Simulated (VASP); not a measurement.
# RbVS3 (Pm-3m) in VASP: further runs

Runs on RbVS3. Level: LDA. Tasks: single point, relaxation of cell and atoms.

All numbers are computed with VASP 6.6.1; they aren't measurements. Logs are shortened: lines on timing, memory, paths and dates and some standing lists are left out, and cuts for length are marked.

**1. The cell of the first run**

The structure is cubic, space group Pm-3m (No. 221). The conventional cell has a = 4.595 Å, b = 4.595 Å, c = 4.595 Å, α = 90.00°, β = 90.00°, γ = 90.00°. Within 4.3 Å of Rb (site symmetry m-3m) lie 12 S at 3.25 Å and 8 V at 3.98 Å. V (site symmetry m-3m) has 6 S at 2.30 Å within 3.0 Å. Within 3.0 Å of S (site symmetry 4/mmm) lie 2 V at 2.30 Å.

**2. Single point, LDA**

The input, INCAR:

```
SYSTEM = RbVS3
ALGO = Normal ; EDIFF = 1E-7
ENCUT = 520 ; GGA = CA
ISIF = 2 ; ISMEAR = 1
LASPH = .True. ; LCHARG = .True.
LELF = .True. ; LREAL = .False.
LVHAR = .True. ; LWAVE = .False.
NBANDS = 28 ; NELM = 60
PREC = Accurate ; SIGMA = 0.15
```

The input, KPOINTS:

```
k-points
0
Gamma
  8 8 8
  0 0 0
```

The input, POSCAR:

```
RbVS3
1.0
    4.5949542627      0.0000000000      0.0000000000
    0.0000000000      4.5949542627      0.0000000000
    0.0000000000      0.0000000000      4.5949542627
Rb V S
1 1 3
Direct
    0.0000000000      0.0000000000      0.0000000000
    0.5000000000      0.5000000000      0.5000000000
    0.5000000000      0.5000000000      0.0000000000
    0.5000000000      0.0000000000      0.5000000000
    0.0000000000      0.5000000000      0.5000000000
```

Potentials or basis: VASP PAW LDA potentials, release 64 (Rb_sv, V_sv, S).

Launch:

```sh
cat potpaw_LDA.64/Rb_sv/POTCAR potpaw_LDA.64/V_sv/POTCAR potpaw_LDA.64/S/POTCAR > POTCAR
mpirun -np 1 vasp_std > vasp.out
```

OUTCAR:

```text
SYSTEM = RbVS3
   EDIFF = 1E-7
   ENCUT = 520
   GGA = CA
   ISIF = 2
   ISMEAR = 1
   LASPH = .True.
   LREAL = .False.
   NELM = 60
   PREC = Accurate

 ion  position               nearest neighbor table
   1  0.000  0.000  0.000-   3 3.25   4 3.25   5 3.25   4 3.25   5 3.25   3 3.25   5 3.25   5 3.25
                             3 3.25   4 3.25   4 3.25   3 3.25   2 3.98   2 3.98   2 3.98   2 3.98
   2  0.500  0.500  0.500-   3 2.30   4 2.30   5 2.30   3 2.30   4 2.30   5 2.30   1 3.98   1 3.98
                             1 3.98   1 3.98   1 3.98   1 3.98   1 3.98   1 3.98
   3  0.500  0.500  0.000-   2 2.30   2 2.30   1 3.25   1 3.25   1 3.25   1 3.25
   4  0.500  0.000  0.500-   2 2.30   2 2.30   1 3.25   1 3.25   1 3.25   1 3.25
   5  0.000  0.500  0.500-   2 2.30   2 2.30   1 3.25   1 3.25   1 3.25   1 3.25

  LATTYP: Found a simple cubic cell.
 ALAT       =     4.5949542627

  Lattice vectors:

 A1 = (   4.5949542627,   0.0000000000,   0.0000000000)
 A2 = (   0.0000000000,   4.5949542627,   0.0000000000)
 A3 = (   0.0000000000,   0.0000000000,   4.5949542627)

Analysis of symmetry for initial positions (statically):
=====================================================================
 Subroutine PRICEL returns:
 Original cell was already a primitive cell.

 Routine SETGRP: Setting up the symmetry group for a
 simple cubic supercell.

 Subroutine GETGRP returns: Found 48 space group operations
 (whereof 48 operations were pure point group operations)
 out of a pool of 48 trial point group operations.

The static configuration has the point symmetry O_h .

Analysis of symmetry for dynamics (positions and initial velocities):
=====================================================================
 Subroutine PRICEL returns:
 Original cell was already a primitive cell.

 Routine SETGRP: Setting up the symmetry group for a
 simple cubic supercell.

 Subroutine GETGRP returns: Found 48 space group operations
 (whereof 48 operations were pure point group operations)
 out of a pool of 48 trial point group operations.

The dynamic configuration has the point symmetry O_h .

 Subroutine INISYM returns: Found 48 space group operations
 (whereof 48 operations are pure point group operations),
 and found     1 'primitive' translations

----------------------------------------------------------------------------------------

                                     Primitive cell

  volume of cell :      97.0160

  direct lattice vectors                    reciprocal lattice vectors
     4.594954263  0.000000000  0.000000000     0.217630023  0.000000000  0.000000000
     0.000000000  4.594954263  0.000000000     0.000000000  0.217630023  0.000000000
     0.000000000  0.000000000  4.594954263     0.000000000  0.000000000  0.217630023

  length of vectors
     4.594954263  4.594954263  4.594954263     0.217630023  0.217630023  0.217630023

  position of ions in fractional coordinates (direct lattice)
     0.000000000  0.000000000  0.000000000
     0.500000000  0.500000000  0.500000000
     0.500000000  0.500000000  0.000000000
     0.500000000  0.000000000  0.500000000
     0.000000000  0.500000000  0.500000000

  ion indices of the primitive-cell ions
   primitive index   ion index
                 1           1
                 2           2
                 3           3
                 4           4
                 5           5

----------------------------------------------------------------------------------------

 KPOINTS: k-points

Automatic generation of k-mesh.
 Grid dimensions read from file:
 generate k-points for:    8    8    8

 Generating k-lattice:

  Cartesian coordinates                     Fractional coordinates (reciprocal lattice)
     0.027203753  0.000000000  0.000000000     0.125000000  0.000000000  0.000000000
     0.000000000  0.027203753  0.000000000     0.000000000  0.125000000  0.000000000
     0.000000000  0.000000000  0.027203753     0.000000000  0.000000000  0.125000000

  Length of vectors
     0.027203753  0.027203753  0.027203753

  Shift w.r.t. Gamma in fractional coordinates (k-lattice)
     0.000000000  0.000000000  0.000000000

 Subroutine IBZKPT returns following result:
 ===========================================

 Found     35 irreducible k-points:

 Following reciprocal coordinates:
            Coordinates               Weight
  0.000000  0.000000  0.000000      1.000000
  0.125000  0.000000  0.000000      6.000000
  0.250000  0.000000  0.000000      6.000000
  0.375000  0.000000  0.000000      6.000000
  0.500000  0.000000  0.000000      3.000000
  0.125000  0.125000  0.000000     12.000000
[... 16 lines left out ...]
  0.375000  0.375000  0.125000     24.000000
  0.500000  0.375000  0.125000     24.000000
 [... further k-points ...]
   k-points           NKPTS =     35   k-points in BZ     NKDIM =     35   number of bands    NBANDS=     28
   number of dos      NEDOS =    301   number of ions     NIONS =      5
   total plane-waves  NPLWV =  46656
   dimension x,y,z NGX =    36 NGY =   36 NGZ =   36
   dimension x,y,z NGXF=    72 NGYF=   72 NGZF=   72
   ions per type =               1   1   3
   NGX,Y,Z   is equivalent  to a cutoff of  13.02, 13.02, 13.02 a.u.
   NGXF,Y,Z  is equivalent  to a cutoff of  26.05, 26.05, 26.05 a.u.
 SYSTEM =  RbVS3
   PREC   = accura    normal or accurate (medium, high low for compatibility)
   ISTART =      0    job   : 0-new  1-cont  2-samecut
   ICHARG =      2    charge: 1-file 2-atom 10-const
   ISPIN  =      1    spin polarized calculation?
   LNONCOLLINEAR =      F non collinear calculations
   LSORBIT =      F    spin-orbit coupling
   LASPH  =      T    aspherical Exc in radial PAW
   ENCUT  =  520.0 eV  38.22 Ry    6.18 a.u.   8.54  8.54  8.54*2*pi/ulx,y,z
   NELM   =     60;   NELMIN=  2; NELMDL= -5     # of ELM steps
   EDIFF  = 0.1E-06   stopping-criterion for ELM
   LREAL  =      F    real-space projection
   EDIFFG = 0.1E-05   stopping-criterion for IOM
   NSW    =      0    number of steps for IOM
   IBRION =     -1    ionic relax: 0-MD 1-quasi-New 2-CG
   NFREE  =      0    steps in history (QN), initial steepest desc. (CG)
   ISIF   =      2    stress and relaxation
   ISYM   =      2    0-nonsym 1-usesym 2-fastsym
   POTIM  = 0.5000    time-step for ionic-motion
   TEBEG  =    0.0;   TEEND  =   0.0 temperature during run
   PSTRESS=    0.0 pullay stress
   NELECT =      40.0000    total number of electrons
   NUPDOWN=      -1.0000    fix difference up-down
   EMIN   =  10.00;   EMAX   =-10.00  energy-range for DOS
   EFERMI =   0.00;   METHOD = LEGACY
   ISMEAR =     1;   SIGMA  =   0.15  broadening in eV -4-tet -1-fermi 0-gaus
   EFERMI_NEDOS =   21; number of points for ismear=-14 and -15
   IALGO  =     38    algorithm
   IMIX   =      4    mixing-type and parameters
     AMIX     =   0.40;   BMIX     =  1.00
     AMIX_MAG =   1.60;   BMIX_MAG =  1.00
  volume/ion in A,a.u.               =      19.40       130.94
  Fermi-wavevector in a.u.,A,eV,Ry     =   1.218467  2.302568 20.200038  1.484661
  Thomas-Fermi vector in A             =   2.353752
   LORBIT       =      0    0 simple, 1 ext, 2 COOP (PROOUT), +10 PAW based schemes
   GGA     = CA    functional components
   LHFCALC =     F    Hartree Fock is set to
   AEXX    =    0.0000 exact exchange contribution
   IVDW    =     0    specifies the selected vdW correction
   LEPSILON=     F    determine dielectric tensor
   LRPA    =     F    only Hartree local field effects (RPA)
 non-spin polarized calculation
 Methfessel and Paxton  Order N= 1 SIGMA  =   0.15
  energy-cutoff  :      520.00
  volume of cell :       97.02
 maximum number of plane-waves:      2626
 NGX is ok and might be reduce to    36
   NGX = 17   NGY = 17   NGZ = 17

 number of electron      39.9999987 magnetization

 Free energy of the ion-electron system (eV)
  ---------------------------------------------------
  ext. energy  EPLUGINS =         0.00000000
  ---------------------------------------------------
  free energy    TOTEN  =       -29.11995500 eV

  energy without entropy =      -29.10690686  energy(sigma->0) =      -29.11560562

 E-fermi :   4.6040     XC(G=0): -10.5320

 val. band max:        4.5988670480   @ k =   0.5000   0.1250   0.1250
 cond. band min:       4.6071067118   @ k =   0.1250   0.1250   0.1250
 fundamental gap:      0.0082396639
 Fermi energy:         4.6039785827

 k-point     1 :       0.0000    0.0000    0.0000
  band No.  band energies     occupation
      1     -59.7193      2.00000
      2     -33.9951      2.00000
      3     -33.9951      2.00000
      4     -33.9951      2.00000
      5     -20.8545      2.00000
      6      -9.1162      2.00000
[... 20 lines left out ...]
     27       9.1164      0.00000
     28       9.1164      0.00000

 k-point     2 :       0.1250    0.0000    0.0000
  band No.  band energies     occupation
      1     -59.7193      2.00000
      2     -33.9957      2.00000
      3     -33.9951      2.00000
      4     -33.9951      2.00000
      5     -20.8528      2.00000
      6      -9.0779      2.00000
[... 20 lines left out ...]
     27       9.3396      0.00000
     28       9.4570      0.00000

 k-point     3 :       0.2500    0.0000    0.0000
  band No.  band energies     occupation
      1     -59.7192      2.00000
      2     -33.9972      2.00000
      3     -33.9950      2.00000
      4     -33.9950      2.00000
      5     -20.8489      2.00000
      6      -8.9841      2.00000
[... 20 lines left out ...]
     27      10.0230      0.00000
     28      10.3278      0.00000

 k-point     4 :       0.3750    0.0000    0.0000
  band No.  band energies     occupation
      1     -59.7192      2.00000
      2     -33.9988      2.00000
      3     -33.9950      2.00000
      4     -33.9950      2.00000
      5     -20.8450      2.00000
      6      -8.8893      2.00000
[... 578 lines left out ...]
     27      11.9298      0.00000
     28      11.9928      0.00000

 k-point    23 :       0.3750    0.3750    0.1250
  band No.  band energies     occupation
      1     -59.7191      2.00000
      2     -33.9987      2.00000
      3     -33.9987      2.00000
      4     -33.9956      2.00000
      5     -20.8357      2.00000
      6      -8.3203      2.00000
[... 20 lines left out ...]
     27      11.8136      0.00000
     28      12.3010      0.00000

 k-point    24 :       0.5000    0.3750    0.1250
  band No.  band energies     occupation
      1     -59.7191      2.00000
      2     -33.9993      2.00000
      3     -33.9986      2.00000
      4     -33.9955      2.00000
      5     -20.8343      2.00000
      6      -8.1735      2.00000
[... 20 lines left out ...]
     27      12.0183      0.00000
     28      12.1900      0.00000

 [... further k-points ...]
[... 5 lines left out ...]
  --------------------------------------------------------------------------------------
  -------------------------------------------------------------------------------------
  Total        0.0605442      0.0605442      0.0605442     -0.0000000      0.0000000     -0.0000000
  in kB        0.9998600      0.9998600      0.9998600     -0.0000000      0.0000000     -0.0000000
  external PRESSURE =       0.9998600 kB  Pullay stress =       0.0000000 kB

 VOLUME and BASIS-vectors are now :
 -----------------------------------------------------------------------------
  energy-cutoff  :      520.00
  volume of cell :       97.02
      direct lattice vectors                 reciprocal lattice vectors
     4.594954263  0.000000000  0.000000000     0.217630023  0.000000000  0.000000000
     0.000000000  4.594954263  0.000000000     0.000000000  0.217630023  0.000000000
     0.000000000  0.000000000  4.594954263     0.000000000  0.000000000  0.217630023

 POSITION                                       TOTAL-FORCE (eV/Angst)
 -----------------------------------------------------------------------------------
      0.00000      0.00000      0.00000         0.000000      0.000000      0.000000
      2.29748      2.29748      2.29748         0.000000      0.000000      0.000000
      2.29748      2.29748      0.00000         0.000000      0.000000      0.000000
      2.29748      0.00000      2.29748         0.000000      0.000000      0.000000
      0.00000      2.29748      2.29748         0.000000      0.000000      0.000000
 -----------------------------------------------------------------------------------
    total drift:                                0.000000      0.000000      0.000000

  FREE ENERGIE OF THE ION-ELECTRON SYSTEM (eV)
  ---------------------------------------------------
  free  energy   TOTEN  =       -29.1199549979 eV

  energy  without entropy=      -29.1069068556  energy(sigma->0) =      -29.11560562
```

Wall time 41 s (1 thread of Intel Xeon 6975P-C (Granite Rapids), shared host); peak memory 0.23 GiB.

Results:

```
Free energy            : -29.1200 eV
Pressure               : 0.1 GPa
Band gap on the k mesh : zero (band 20 reaches 5.02 eV, above the bottom of band 21 at 3.93 eV)
```

Caveat: the run has no spin polarisation.

**3. Relaxation of cell and atoms, LDA**

The input, INCAR:

```
ALGO = Normal
EDIFF = 1E-6
EDIFFG = -0.001
ENCUT = 600
IBRION = 2
ISIF = 3
ISMEAR = 1
LASPH = T
LCHARG = F
LREAL = F
LWAVE = F
NELM = 60
NSW = 80
PREC = Accurate
SIGMA = 0.15
```

The input, KPOINTS:

```
k-points
0
Gamma
  8 8 8
```

POSCAR: that of step 2 with these lines changed.

```diff
@@ -2,5 +2,5 @@
 1.0
-    4.5949542627      0.0000000000      0.0000000000
-    0.0000000000      4.5949542627      0.0000000000
-    0.0000000000      0.0000000000      4.5949542627
+    4.5952226648      0.0000000000      0.0000000000
+    0.0000000000      4.5952226648      0.0000000000
+    0.0000000000      0.0000000000      4.5952226648
 Rb V S
```

Potentials or basis: VASP PAW LDA potentials, release 64 (Rb_sv, V_sv, S).

Launch:

```sh
cat potpaw_LDA.64/Rb_sv/POTCAR potpaw_LDA.64/V_sv/POTCAR potpaw_LDA.64/S/POTCAR > POTCAR
mpirun -np 1 vasp_std > vasp.out
```

OUTCAR:

```text
EDIFF = 1E-6
   EDIFFG = -0.001
   ENCUT = 600
   IBRION = 2
   ISIF = 3
   ISMEAR = 1
   LASPH = T
   LREAL = F
   NELM = 60
   NSW = 80
   PREC = Accurate

 ion  position               nearest neighbor table
   1  0.000  0.000  0.000-   3 3.25   4 3.25   5 3.25   4 3.25   5 3.25   3 3.25   5 3.25   5 3.25
                             3 3.25   4 3.25   4 3.25   3 3.25   2 3.98   2 3.98   2 3.98   2 3.98
   2  0.500  0.500  0.500-   3 2.30   4 2.30   5 2.30   3 2.30   4 2.30   5 2.30   1 3.98   1 3.98
                             1 3.98   1 3.98   1 3.98   1 3.98   1 3.98   1 3.98
   3  0.500  0.500  0.000-   2 2.30   2 2.30   1 3.25   1 3.25   1 3.25   1 3.25
   4  0.500  0.000  0.500-   2 2.30   2 2.30   1 3.25   1 3.25   1 3.25   1 3.25
   5  0.000  0.500  0.500-   2 2.30   2 2.30   1 3.25   1 3.25   1 3.25   1 3.25

  LATTYP: Found a simple cubic cell.
 ALAT       =     4.5952226648

  Lattice vectors:

 A1 = (   4.5952226648,   0.0000000000,   0.0000000000)
 A2 = (   0.0000000000,   4.5952226648,   0.0000000000)
 A3 = (   0.0000000000,   0.0000000000,   4.5952226648)

Analysis of symmetry for initial positions (statically):
=====================================================================
 Subroutine PRICEL returns:
 Original cell was already a primitive cell.
[... 181 lines left out ...]

  FORCE on cell =-STRESS in cart. coord.  units (eV):
  Direction    XX          YY          ZZ          XY          YZ          ZX
  --------------------------------------------------------------------------------------
  -------------------------------------------------------------------------------------
  Total        0.0654073      0.0654073      0.0654073     -0.0000000     -0.0000000      0.0000000
  in kB        1.0799832      1.0799832      1.0799832     -0.0000000     -0.0000000      0.0000000
  external PRESSURE =       1.0799832 kB  Pullay stress =       0.0000000 kB
[... 65 lines left out ...]
--------------------------------------- Ionic step        3  -------------------------------------------

 number of electron      40.0000010 magnetization

 Free energy of the ion-electron system (eV)
  ---------------------------------------------------
  ext. energy  EPLUGINS =         0.00000000
  ---------------------------------------------------
  free energy    TOTEN  =       -29.12074624 eV

  energy without entropy =      -29.10766141  energy(sigma->0) =      -29.11638463

 E-fermi :   4.5877     XC(G=0): -10.5251

 val. band max:        4.5827321404   @ k =   0.5000   0.1250   0.1250
 cond. band min:       4.5905101618   @ k =   0.1250   0.1250   0.1250
 fundamental gap:      0.0077780213
 Fermi energy:         4.5877486046

 k-point     1 :       0.0000    0.0000    0.0000
  band No.  band energies     occupation
      1     -59.7370      2.00000
      2     -34.0128      2.00000
      3     -34.0128      2.00000
      4     -34.0128      2.00000
      5     -20.8687      2.00000
      6      -9.1239      2.00000
[... 637 lines left out ...]
     23       5.7007     -0.00000
     24       6.4341     -0.00000

 [... further k-points ...]
[... 5 lines left out ...]
  --------------------------------------------------------------------------------------
  -------------------------------------------------------------------------------------
  Total       -0.0042909     -0.0042909     -0.0042909     -0.0000000      0.0000000     -0.0000000
  in kB       -0.0707561     -0.0707561     -0.0707561     -0.0000000      0.0000000     -0.0000000
  external PRESSURE =      -0.0707561 kB  Pullay stress =       0.0000000 kB
[... 20 lines left out ...]
  FREE ENERGIE OF THE ION-ELECTRON SYSTEM (eV)
  ---------------------------------------------------
  free  energy   TOTEN  =       -29.1207462375 eV

  energy  without entropy=      -29.1076614051  energy(sigma->0) =      -29.11638463

 reached required accuracy - stopping structural energy minimisation
```

OSZICAR:

```text
N       E                     dE             d eps       ncg     rms          rms(c)
DAV:   1     0.400546296682E+03    0.40055E+03   -0.22816E+04  1688   0.179E+03
DAV:   2    -0.374063610324E+01   -0.40429E+03   -0.40048E+03  2048   0.414E+02
DAV:   3    -0.346410241933E+02   -0.30900E+02   -0.30184E+02  2040   0.108E+02
[... 25 lines left out ...]
DAV:   1    -0.291209249444E+02   -0.18696E-03   -0.27601E-03  1712   0.498E-01    0.152E-01
DAV:   2    -0.291222813298E+02   -0.13564E-02   -0.98408E-03  2104   0.648E-01    0.413E-01
DAV:   3    -0.291207556698E+02    0.15257E-02   -0.63426E-03  2056   0.503E-01    0.285E-02
DAV:   4    -0.291207463758E+02    0.92941E-05   -0.11535E-04  1720   0.694E-02    0.112E-02
DAV:   5    -0.291207462375E+02    0.13823E-06   -0.27208E-06  1664   0.967E-03
   3 F= -.29120746E+02 E0= -.29116385E+02  d E =-.442573E-04
```

CONTCAR:

```text
RbVS3
   1.00000000000000
     4.5972619253309190    0.0000000000000000    0.0000000000000000
    -0.0000000000000000    4.5972619253309190    0.0000000000000000
    -0.0000000000000000   -0.0000000000000000    4.5972619253309190
  Rb              V               S
     1     1     3
Direct
     0.0000000000000000    0.0000000000000000    0.0000000000000000
     0.5000000000000000    0.5000000000000000    0.5000000000000000
     0.5000000000000000    0.5000000000000000    0.0000000000000000
     0.5000000000000000    0.0000000000000000    0.5000000000000000
     0.0000000000000000    0.5000000000000000    0.5000000000000000

  0.00000000E+00  0.00000000E+00  0.00000000E+00
  0.00000000E+00  0.00000000E+00  0.00000000E+00
  0.00000000E+00  0.00000000E+00  0.00000000E+00
  0.00000000E+00  0.00000000E+00  0.00000000E+00
  0.00000000E+00  0.00000000E+00  0.00000000E+00
```

Run time: 83 s. Hardware: 1 thread of Intel Xeon 6975P-C (Granite Rapids), shared host; peak memory 0.27 GiB.

Results:

- Free energy: -29.1207 eV
- Relaxed volume: 19.43 Å³/atom
- Relaxed cell: a = 4.597 Å, b = 4.597 Å, c = 4.597 Å, α = 90.00°, β = 90.00°, γ = 90.00°
- Space group after relaxing (to 0.05 Å): Pm-3m (No. 221)
- Energy gained by relaxing: 0.0 meV/atom
- Ionic steps: 3
- Pressure after relaxing: 0.0 GPa
- Band gap on the k mesh: zero (band 20 reaches 5.00 eV, above the bottom of band 21 at 3.92 eV)

Final structure:
```
Rb V S
1.0
     4.59726    0.00000    0.00000
     0.00000    4.59726    0.00000
     0.00000    0.00000    4.59726
Rb V S
1 1 3
Direct
  0.00000 0.00000 0.00000
  0.50000 0.50000 0.50000
  0.50000 0.50000 0.00000
  0.50000 0.00000 0.50000
  0.00000 0.50000 0.50000
```

Caveat: the run has no spin polarisation.
